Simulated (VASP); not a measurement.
# Ti2NO (a cell with a defect) in VASP: relaxation of cell and atoms with PBEsol

Aim: the relaxation of cell and atoms of Ti2NO (a cell with a defect) with PBEsol.

Everything below comes from runs of VASP 6.6.1. Logs are shortened: lines on timing, memory, paths and dates and some standing lists are left out, and cuts for length are marked.

**1. The structure**

The cell holds a defect, 8 atoms: a = 4.240 Å, b = 4.240 Å, c = 4.240 Å, α = 90.00°, β = 90.00°, γ = 90.00°.

The cell was built by a generator and needn't be a form met in nature.

**2. Relaxation of cell and atoms, PBEsol**

File INCAR:

```
SYSTEM = Ti2NO
  PREC = Accurate
  ENCUT = 600
  EDIFF = 1E-6
  ISMEAR = 1
  SIGMA = 0.2
  LREAL = .False.
  LASPH = .True.
  NELM = 80
  ALGO = Normal
  ISIF = 3
  LWAVE = .False.
  LCHARG = .False.
  GGA = PS
  IBRION = 2
  NSW = 40
  EDIFFG = -0.005
  KPAR = 4
```

File KPOINTS:

```
regular mesh
0
Gamma
  10 10 10
  0 0 0
```

File POSCAR:

```
Ti2NO
1.0
    4.2400000000      0.0000000000      0.0000000000
    0.0000000000      4.2400000000      0.0000000000
    0.0000000000      0.0000000000      4.2400000000
Ti N O
4 2 2
Direct
    0.0000000000      0.0000000000      0.0000000000
    0.0000000000      0.5000000000      0.5000000000
    0.5000000000      0.0000000000      0.5000000000
    0.5000000000      0.5000000000      0.0000000000
    0.0000000000      0.5000000000      0.0000000000
    0.0000000000      0.0000000000      0.5000000000
    0.5000000000      0.5000000000      0.5000000000
    0.5000000000      0.0000000000      0.0000000000
```

Potentials or basis: VASP PAW PBE potentials, release 64 (Ti_sv, N, O).

Command:

```console
$ cat potpaw_PBE.64/Ti_sv/POTCAR potpaw_PBE.64/N/POTCAR potpaw_PBE.64/O/POTCAR > POTCAR
$ mpirun -np 4 vasp_std > vasp.out
```

OUTCAR:

```text
SYSTEM = Ti2NO
   PREC = Accurate
   ENCUT = 600
   EDIFF = 1E-6
   ISMEAR = 1
   LREAL = .False.
   LASPH = .True.
   NELM = 80
   ISIF = 3
   GGA = PS
   IBRION = 2
   NSW = 40
   EDIFFG = -0.005

 ion  position               nearest neighbor table
   1  0.000  0.000  0.000-   5 2.12   6 2.12   8 2.12   6 2.12   5 2.12   8 2.12
   2  0.000  0.500  0.500-   5 2.12   6 2.12   7 2.12   5 2.12   6 2.12   7 2.12
   3  0.500  0.000  0.500-   6 2.12   7 2.12   8 2.12   8 2.12   7 2.12   6 2.12
   4  0.500  0.500  0.000-   5 2.12   7 2.12   8 2.12   7 2.12   8 2.12   5 2.12
   5  0.000  0.500  0.000-   1 2.12   2 2.12   4 2.12   2 2.12   1 2.12   4 2.12
   6  0.000  0.000  0.500-   1 2.12   2 2.12   3 2.12   1 2.12   2 2.12   3 2.12
   7  0.500  0.500  0.500-   2 2.12   3 2.12   4 2.12   4 2.12   3 2.12   2 2.12
   8  0.500  0.000  0.000-   1 2.12   3 2.12   4 2.12   3 2.12   4 2.12   1 2.12

  LATTYP: Found a simple cubic cell.
 ALAT       =     4.2400000000

  Lattice vectors:

 A1 = (   4.2400000000,   0.0000000000,   0.0000000000)
 A2 = (   0.0000000000,   4.2400000000,   0.0000000000)
 A3 = (   0.0000000000,   0.0000000000,   4.2400000000)

Analysis of symmetry for initial positions (statically):
=====================================================================
 Subroutine PRICEL returns following result:

  LATTYP: Found a simple tetragonal cell.
 ALAT       =     2.9981327522
 C/A-ratio  =     1.4142135624

  Lattice vectors:

 A1 = (   0.0000000000,   2.1200000000,  -2.1200000000)
 A2 = (   0.0000000000,   2.1200000000,   2.1200000000)
 A3 = (   4.2400000000,   0.0000000000,   0.0000000000)

   2 primitive cells build up your supercell.

 Routine SETGRP: Setting up the symmetry group for a
 simple cubic supercell.

 Subroutine GETGRP returns: Found 16 space group operations
 (whereof 16 operations were pure point group operations)
 out of a pool of 48 trial point group operations.

The static configuration has the point symmetry D_4h.

Analysis of symmetry for dynamics (positions and initial velocities):
=====================================================================
 Subroutine PRICEL returns following result:

  LATTYP: Found a simple tetragonal cell.
 ALAT       =     2.9981327522
 C/A-ratio  =     1.4142135624

  Lattice vectors:

 A1 = (   0.0000000000,   2.1200000000,  -2.1200000000)
 A2 = (   0.0000000000,   2.1200000000,   2.1200000000)
 A3 = (   4.2400000000,   0.0000000000,   0.0000000000)

   2 primitive cells build up your supercell.

 Routine SETGRP: Setting up the symmetry group for a
 simple cubic supercell.

 Subroutine GETGRP returns: Found 16 space group operations
 (whereof 16 operations were pure point group operations)
 out of a pool of 48 trial point group operations.

The dynamic configuration has the point symmetry D_4h.

 Subroutine INISYM returns: Found 16 space group operations
 (whereof 16 operations are pure point group operations),
 and found     2 'primitive' translations

----------------------------------------------------------------------------------------

                                     Primitive cell

  volume of cell :      38.1125

  direct lattice vectors                    reciprocal lattice vectors
     0.000000000  2.120000000 -2.120000000     0.000000000  0.235849057 -0.235849057
     0.000000000  2.120000000  2.120000000     0.000000000  0.235849057  0.235849057
     4.240000000  0.000000000  0.000000000     0.235849057  0.000000000  0.000000000

  length of vectors
     2.998132752  2.998132752  4.240000000     0.333540935  0.333540935  0.235849057

  position of ions in fractional coordinates (direct lattice)
     0.000000000  0.000000000  0.000000000
     0.500000000  0.500000000  0.500000000
     0.500000000  0.500000000  0.000000000
     0.000000000  0.000000000  0.500000000

  ion indices of the primitive-cell ions
   primitive index   ion index
                 1           1
                 2           3
                 3           5
                 4           8

----------------------------------------------------------------------------------------

 KPOINTS: regular mesh

Automatic generation of k-mesh.
 Grid dimensions read from file:
 generate k-points for:   10   10   10

 Generating k-lattice:

  Cartesian coordinates                     Fractional coordinates (reciprocal lattice)
     0.023584906  0.000000000  0.000000000     0.100000000  0.000000000  0.000000000
     0.000000000  0.023584906  0.000000000     0.000000000  0.100000000  0.000000000
     0.000000000  0.000000000  0.023584906     0.000000000  0.000000000  0.100000000

  Length of vectors
     0.023584906  0.023584906  0.023584906

  Shift w.r.t. Gamma in fractional coordinates (k-lattice)
     0.000000000  0.000000000  0.000000000

 Subroutine IBZKPT returns following result:
 ===========================================

 Found    126 irreducible k-points:

 Following reciprocal coordinates:
            Coordinates               Weight
  0.000000  0.000000  0.000000      1.000000
  0.100000  0.000000  0.000000      2.000000
  0.000000  0.100000  0.000000      4.000000
  0.200000  0.000000  0.000000      2.000000
  0.000000  0.200000  0.000000      4.000000
  0.300000  0.000000  0.000000      2.000000
[... 16 lines left out ...]
  0.500000  0.100000  0.000000      4.000000
  0.000000  0.500000  0.100000      4.000000
 [... further k-points ...]
   k-points           NKPTS =    126   k-points in BZ     NKDIM =    126   number of bands    NBANDS=     42
   number of dos      NEDOS =    301   number of ions     NIONS =      8
   total plane-waves  NPLWV =  46656
   dimension x,y,z NGX =    36 NGY =   36 NGZ =   36
   dimension x,y,z NGXF=    72 NGYF=   72 NGZF=   72
   ions per type =               4   2   2
   NGX,Y,Z   is equivalent  to a cutoff of  14.12, 14.12, 14.12 a.u.
   NGXF,Y,Z  is equivalent  to a cutoff of  28.23, 28.23, 28.23 a.u.
 SYSTEM =  Ti2NO
   PREC   = accura    normal or accurate (medium, high low for compatibility)
   ISTART =      0    job   : 0-new  1-cont  2-samecut
   ICHARG =      2    charge: 1-file 2-atom 10-const
   ISPIN  =      1    spin polarized calculation?
   LNONCOLLINEAR =      F non collinear calculations
   LSORBIT =      F    spin-orbit coupling
   LASPH  =      T    aspherical Exc in radial PAW
   ENCUT  =  600.0 eV  44.10 Ry    6.64 a.u.   8.47  8.47  8.47*2*pi/ulx,y,z
   NELM   =     80;   NELMIN=  2; NELMDL= -5     # of ELM steps
   EDIFF  = 0.1E-05   stopping-criterion for ELM
   LREAL  =      F    real-space projection
   EDIFFG = -.5E-02   stopping-criterion for IOM
   NSW    =     40    number of steps for IOM
   IBRION =      2    ionic relax: 0-MD 1-quasi-New 2-CG
   NFREE  =      1    steps in history (QN), initial steepest desc. (CG)
   ISIF   =      3    stress and relaxation
   ISYM   =      2    0-nonsym 1-usesym 2-fastsym
   POTIM  = 0.5000    time-step for ionic-motion
   TEBEG  =    0.0;   TEEND  =   0.0 temperature during run
   PSTRESS=    0.0 pullay stress
   NELECT =      70.0000    total number of electrons
   NUPDOWN=      -1.0000    fix difference up-down
   EMIN   =  10.00;   EMAX   =-10.00  energy-range for DOS
   EFERMI =   0.00;   METHOD = LEGACY
   ISMEAR =     1;   SIGMA  =   0.20  broadening in eV -4-tet -1-fermi 0-gaus
   EFERMI_NEDOS =   21; number of points for ismear=-14 and -15
   IALGO  =     38    algorithm
   IMIX   =      4    mixing-type and parameters
     AMIX     =   0.40;   BMIX     =  1.00
     AMIX_MAG =   1.60;   BMIX_MAG =  1.00
  volume/ion in A,a.u.               =       9.53        64.30
  Fermi-wavevector in a.u.,A,eV,Ry     =   1.591262  3.007049 34.451507  2.532114
  Thomas-Fermi vector in A             =   2.689829
   LORBIT       =      0    0 simple, 1 ext, 2 COOP (PROOUT), +10 PAW based schemes
   GGA     = PS    functional components
   LHFCALC =     F    Hartree Fock is set to
   AEXX    =    0.0000 exact exchange contribution
   IVDW    =     0    specifies the selected vdW correction
   LEPSILON=     F    determine dielectric tensor
   LRPA    =     F    only Hartree local field effects (RPA)
 conjugate gradient relaxation of ions
 non-spin polarized calculation
 Methfessel and Paxton  Order N= 1 SIGMA  =   0.20
  energy-cutoff  :      600.00
  volume of cell :       76.23
 maximum number of plane-waves:      2562
 NGX is ok and might be reduce to    36
   NGX = 17   NGY = 17   NGZ = 17

--------------------------------------- Ionic step        1  -------------------------------------------

 number of electron      70.0000001 magnetization

 Free energy of the ion-electron system (eV)
  ---------------------------------------------------
  ext. energy  EPLUGINS =         0.00000000
  ---------------------------------------------------
  free energy    TOTEN  =       -78.63156967 eV

  energy without entropy =      -78.64076709  energy(sigma->0) =      -78.63463548

------------------------ aborting loop because EDIFF is reached ----------------------------------------

  FORCE on cell =-STRESS in cart. coord.  units (eV):
  Direction    XX          YY          ZZ          XY          YZ          ZX
  --------------------------------------------------------------------------------------
  -------------------------------------------------------------------------------------
  Total       -2.0796957     -2.2431276     -2.2431276      0.0000000      0.0000000      0.0000000
  in kB      -43.7132203    -47.1484034    -47.1484034      0.0000000      0.0000000      0.0000000
  external PRESSURE =     -46.0033424 kB  Pullay stress =       0.0000000 kB
[... 153 lines left out ...]
  energy  without entropy=      -78.6601538521  energy(sigma->0) =      -78.65402643

--------------------------------------- Ionic step        5  -------------------------------------------

 number of electron      70.0000002 magnetization

 Free energy of the ion-electron system (eV)
  ---------------------------------------------------
  ext. energy  EPLUGINS =         0.00000000
  ---------------------------------------------------
  free energy    TOTEN  =       -78.65097510 eV

  energy without entropy =      -78.66017739  energy(sigma->0) =      -78.65404253

 E-fermi :  11.9853     XC(G=0): -13.2988

 val. band max:       11.9830353440   @ k =   0.2000   0.2000   0.1000
 cond. band min:      11.9962110537   @ k =   0.2000   0.4000   0.3000
 fundamental gap:      0.0131757097
 Fermi energy:        11.9853327081

 k-point     1 :       0.0000    0.0000    0.0000
  band No.  band energies     occupation
      1     -45.7773      2.00000
      2     -45.6643      2.00000
      3     -45.5980      2.00000
      4     -45.5638      2.00000
      5     -22.4667      2.00000
      6     -22.4667      2.00000
[... 1069 lines left out ...]
     41      13.4640     -0.00000
     42      13.4640     -0.00000

 [... further k-points ...]
[... 5 lines left out ...]
  --------------------------------------------------------------------------------------
  -------------------------------------------------------------------------------------
  Total        0.0021260      0.0017966      0.0017966      0.0000000      0.0000000      0.0000000
  in kB        0.0454732      0.0384295      0.0384295      0.0000000      0.0000000      0.0000000
  external PRESSURE =       0.0407774 kB  Pullay stress =       0.0000000 kB
[... 23 lines left out ...]
  FREE ENERGIE OF THE ION-ELECTRON SYSTEM (eV)
  ---------------------------------------------------
  free  energy   TOTEN  =       -78.6509751027 eV

  energy  without entropy=      -78.6601773902  energy(sigma->0) =      -78.65404253

 reached required accuracy - stopping structural energy minimisation
```

Run time: 5.5 min. Hardware: 4 MPI ranks of Intel Xeon 6975P-C (Granite Rapids), shared host; peak memory 0.49 GiB.

Results:

```yaml
Free_energy: -78.6510 eV
Relaxed_volume: 9.36 Å³/atom
Relaxed_cell: a = 4.218 Å, b = 4.214 Å, c = 4.214 Å, α = 90.00°, β = 90.00°, γ = 90.00°
Space_group_after_relaxing_to_0.05_Å: P4/mmm (No. 123)
Energy_gained_by_relaxing: 2.4 meV/atom
Ionic_steps: 5
Pressure_after_relaxing: 0.0 GPa
Band_gap_on_the_k_mesh: none (metal or under the smearing width)
```

Step by step:
| step | energy change (eV) | largest force (eV/Å) | pressure (GPa) | volume (Å³) |
| --- | --- | --- | --- | --- |
| 1 | 0.0000 | 0.0000 | -4.60 | 76.23 |
| 2 | 0.0129 | 0.0000 | 6.39 | 73.25 |
| 3 | -0.0194 | 0.0000 | 0.00 | 74.91 |
| 4 | -0.0194 | 0.0000 | 0.04 | 74.88 |
| 5 | -0.0194 | 0.0000 | 0.00 | 74.90 |

Final structure:
```
CELL_PARAMETERS angstrom
4.21763 0.00000 0.00000
0.00000 4.21425 0.00000
0.00000 0.00000 4.21425
ATOMIC_POSITIONS crystal
Ti 0.00000 0.00000 0.00000
Ti 0.00000 0.50000 0.50000
Ti 0.50000 0.00000 0.50000
Ti 0.50000 0.50000 0.00000
N 0.00000 0.50000 0.00000
N 0.00000 0.00000 0.50000
O 0.50000 0.50000 0.50000
O 0.50000 0.00000 0.00000
```

Caveat: the PAW data sets were made with another functional, which shifts forces and pressure a little; semilocal functionals often make such compounds metallic where correlation or magnetic order opens a gap, which also shifts bond lengths.
